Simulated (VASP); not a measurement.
These are r2SCAN meta-GGA, VASP's PBE PAW potentials (set 64) (plane waves; VASP) values and carry that method's errors.

The input files of a VASP run:

### INCAR
```
SYSTEM = EuS
PREC = Accurate; ENCUT = 520; LREAL = .False.
LASPH = .True.
EDIFF = 1E-6; NELM = 100; ALGO = Normal
LMAXMIX = 6; LMIXTAU = .True.
ISMEAR = 0; SIGMA = 0.05
METAGGA = R2SCAN
IBRION = 2; NSW = 60; ISIF = 3
EDIFFG = -0.01
LWAVE = .False.; LCHARG = .False.
```

File KPOINTS:
```
Automatic
0
gamma
  7 7 7
0 0 0
```

POSCAR:
```
EuS
1
    0.0000000000     2.9850000000     2.9850000000
    2.9850000000     0.0000000000     2.9850000000
    2.9850000000     2.9850000000     0.0000000000
Eu S
1 1
Direct
  0.0000000000   0.0000000000   0.0000000000
  0.5000000000   0.5000000000   0.5000000000
```

POTCAR, in this order: Eu_2 S (PBE.64 set). Program: vasp_std.

The run wrote:

File OSZICAR:
```
       N       E                     dE             d eps       ncg     rms          rms(c)
DAV:   1     0.442079198324E+02    0.44208E+02   -0.61523E+03   456   0.116E+03
DAV:   2    -0.353008362342E+02   -0.79509E+02   -0.75270E+02   641   0.300E+02
DAV:   3    -0.420351247538E+02   -0.67343E+01   -0.66062E+01   715   0.696E+01
DAV:   4    -0.421708125814E+02   -0.13569E+00   -0.13544E+00   682   0.834E+00
DAV:   5    -0.421726877503E+02   -0.18752E-02   -0.18737E-02   713   0.942E-01    0.138E+01
DAV:   6    -0.404850626308E+02    0.16876E+01   -0.16769E+00   701   0.136E+01    0.882E+00
DAV:   7    -0.402543243199E+02    0.23074E+00   -0.30241E-01   543   0.568E+00    0.257E+00
DAV:   8    -0.406483426421E+02   -0.39402E+00   -0.46640E-01   670   0.759E+00    0.141E+00
DAV:   9    -0.403111040522E+02    0.33724E+00   -0.34293E-01   660   0.562E+00    0.122E+00
DAV:  10    -0.404728862506E+02   -0.16178E+00   -0.81896E-02   640   0.295E+00    0.337E-01
DAV:  11    -0.404756651426E+02   -0.27789E-02   -0.17587E-03   642   0.419E-01    0.215E-01
DAV:  12    -0.404772042644E+02   -0.15391E-02   -0.16130E-03   515   0.516E-01    0.146E-01
DAV:  13    -0.404771430074E+02    0.61257E-04   -0.46650E-04   585   0.199E-01    0.310E-02
DAV:  14    -0.404772143471E+02   -0.71340E-04   -0.47136E-05   585   0.886E-02    0.118E-02
DAV:  15    -0.404771537337E+02    0.60613E-04   -0.72425E-05   638   0.880E-02    0.265E-02
DAV:  16    -0.404771706472E+02   -0.16913E-04   -0.18382E-05   671   0.489E-02    0.105E-02
DAV:  17    -0.404771698799E+02    0.76726E-06   -0.38390E-07   343   0.694E-03
   1 F= -.40477170E+02 E0= -.40477170E+02  d E =-.404772E+02
       N       E                     dE             d eps       ncg     rms          rms(c)
DAV:   1    -0.408002294010E+02   -0.32306E+00   -0.64246E+00   576   0.256E+01    0.491E+00
DAV:   2    -0.405612200141E+02    0.23901E+00   -0.40924E-01   698   0.461E+00    0.194E+00
DAV:   3    -0.405116167890E+02    0.49603E-01   -0.10296E-01   681   0.306E+00    0.113E+00
DAV:   4    -0.405088368807E+02    0.27799E-02   -0.52388E-03   711   0.975E-01    0.918E-01
DAV:   5    -0.405064845826E+02    0.23523E-02   -0.11308E-02   730   0.128E+00    0.196E-01
DAV:   6    -0.405070887111E+02   -0.60413E-03   -0.46345E-03   488   0.783E-01    0.120E-01
DAV:   7    -0.405071798699E+02   -0.91159E-04   -0.15927E-03   556   0.383E-01    0.666E-02
DAV:   8    -0.405071553825E+02    0.24487E-04   -0.10573E-03   470   0.365E-01    0.298E-02
DAV:   9    -0.405073132106E+02   -0.15783E-03   -0.12043E-04   513   0.130E-01    0.609E-03
DAV:  10    -0.405073129124E+02    0.29827E-06   -0.65435E-06   648   0.213E-02
   2 F= -.40507313E+02 E0= -.40507313E+02  d E =-.301430E-01
       N       E                     dE             d eps       ncg     rms          rms(c)
DAV:   1    -0.405298669816E+02   -0.22554E-01   -0.40714E-01   604   0.639E+00    0.120E+00
DAV:   2    -0.405150671956E+02    0.14800E-01   -0.25993E-02   695   0.114E+00    0.495E-01
DAV:   3    -0.405118326201E+02    0.32346E-02   -0.63205E-03   687   0.766E-01    0.251E-01
DAV:   4    -0.405116597026E+02    0.17292E-03   -0.41918E-04   719   0.274E-01    0.199E-01
DAV:   5    -0.405110904976E+02    0.56921E-03   -0.80424E-04   724   0.344E-01    0.507E-02
DAV:   6    -0.405115597078E+02   -0.46921E-03   -0.34795E-04   479   0.237E-01    0.296E-02
DAV:   7    -0.405115512656E+02    0.84422E-05   -0.36439E-05   605   0.572E-02    0.164E-02
DAV:   8    -0.405115728230E+02   -0.21557E-04   -0.13496E-05   538   0.439E-02    0.696E-03
DAV:   9    -0.405115658302E+02    0.69928E-05   -0.73899E-06   559   0.292E-02    0.182E-03
DAV:  10    -0.405115692935E+02   -0.34633E-05   -0.31897E-07   271   0.814E-03    0.181E-03
DAV:  11    -0.405115692745E+02    0.19014E-07   -0.13688E-07   256   0.627E-03
   3 F= -.40511569E+02 E0= -.40511569E+02  d E =-.343994E-01
```

**OUTCAR**
```
------------------------ aborting loop because EDIFF is reached ----------------------------------------
  FORCE on cell =-STRESS in cart. coord.  units (eV):
  Direction    XX          YY          ZZ          XY          YZ          ZX
  --------------------------------------------------------------------------------------
  Total        0.0077096      0.0077096      0.0077096      0.0000000      0.0000000     -0.0000000
  in kB        0.2466960      0.2466960      0.2466960      0.0000000      0.0000000     -0.0000000
  external PRESSURE =       0.2466960 kB  Pullay stress =       0.0000000 kB
  volume of cell :       50.07
      direct lattice vectors                 reciprocal lattice vectors
    -0.000000000  2.925393775  2.925393775    -0.170917161  0.170917161  0.170917161
     2.925393775 -0.000000000  2.925393775     0.170917161 -0.170917161  0.170917161
     2.925393775  2.925393775  0.000000000     0.170917161  0.170917161 -0.170917161
 POSITION                                       TOTAL-FORCE (eV/Angst)
 -----------------------------------------------------------------------------------
      0.00000      0.00000      0.00000         0.000000      0.000000      0.000000
      2.92539      2.92539      2.92539        -0.000000     -0.000000     -0.000000
 -----------------------------------------------------------------------------------
    total drift:                                0.000000     -0.000000     -0.000000
  FREE ENERGIE OF THE ION-ELECTRON SYSTEM (eV)
  ---------------------------------------------------
  free  energy   TOTEN  =       -40.5115692745 eV

  energy  without entropy=      -40.5115692745  energy(sigma->0) =      -40.51156927

 reached required accuracy - stopping structural energy minimisation
```
(Selected blocks of OUTCAR.)

CONTCAR:
```
EuS
   1.00000000000000
    -0.0000000000000000    2.9253937747286960    2.9253937747286960
     2.9253937747286960   -0.0000000000000000    2.9253937747286960
     2.9253937747286960    2.9253937747286960    0.0000000000000000
  Eu              S
     1     1
Direct
     0.0000000000000000    0.0000000000000000    0.0000000000000000
     0.5000000000000000    0.5000000000000000    0.5000000000000000
```

**OUTCAR**
```
 val. band max:        1.7420595141   @ k =   0.0000   0.0000   0.0000

 cond. band min:       4.1928511168   @ k =   0.4286   0.4286   0.0000


 Fermi energy:         1.9888737631

 k-point     1 :       0.0000    0.0000    0.0000
  band No.  band energies     occupation
      1     -14.7562      2.00000
      2     -14.7562      2.00000
      3     -14.7562      2.00000
      4      -9.8126      2.00000
      5       1.7421      2.00000
      6       1.7421      2.00000
      7       1.7421      2.00000
      8       6.2660      0.00000
      9       6.2660      0.00000
     10       6.2660      0.00000
     11       6.5041      0.00000

 k-point     2 :       0.1429    0.0000    0.0000
  band No.  band energies     occupation
      1     -14.8772      2.00000
      2     -14.7620      2.00000
      3     -14.7620      2.00000
      4      -9.5974      2.00000
      5       0.9995      2.00000
      6       1.3937      2.00000
      7       1.3937      2.00000
      8       6.3138      0.00000
      9       6.6452      0.00000
     10       6.6452      0.00000
     11       7.4329      0.00000

 k-point     3 :       0.2857    0.0000    0.0000
  band No.  band energies     occupation
      1     -15.1231      2.00000
      2     -14.7749      2.00000
      3     -14.7749      2.00000
      4      -9.1215      2.00000
      5      -0.2246      2.00000
      6       0.7863      2.00000
      7       0.7863      2.00000
      8       6.6749      0.00000
      9       7.6697      0.00000
     10       7.6697      0.00000
     11       9.0646      0.00000

 k-point     4 :       0.4286    0.0000    0.0000
  band No.  band energies     occupation
      1     -15.3004      2.00000
      2     -14.7852      2.00000
      3     -14.7852      2.00000
      4      -8.7361      2.00000
      5      -1.0215      2.00000
      6       0.3995      2.00000
      7       0.3995      2.00000
      8       7.5898      0.00000
      9       9.0461      0.00000
...
```

The 4f electrons are frozen in the core of the lanthanide potential, so 4f levels, which can set the real gap, and their magnetism are missing. Energy and stress use the plane-wave basis of the starting cell.

The compound is EuS in the rock salt structure. This run relaxes it. Symmetry was kept, so distortions that lower it aren't found.
